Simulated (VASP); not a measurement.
A periodic (110) film of InP (zinc blende) (a strained bulk cell without vacuum) under uniaxial in-plane strain along [001], the other in-plane axis held fixed, normal axis and ions relaxed with LDA. Gaps from mBJ in VASP (PAW), over mesh and path in the film cell's folded zone.

Unless said otherwise, spin-orbit coupling is left out, though it shifts the bands of the heavy elements here.

```json
[
 {"strain (%)": "-1", "gap (eV)": "1.735"},
 {"strain (%)": "+1", "gap (eV)": "1.698"}
]
```

Task: Take the line through the two rows and predict the gap at -2 %.

Result: The slope is -0.019 eV per cent, which gives 1.716 + (-0.019)(-2) = 1.75 eV. The run gave 1.72 eV, -0.03 eV from the line.

Runs of the series that failed, ran out of time, didn't relax or are held back are left out.

The compound is InP in the zinc blende structure.
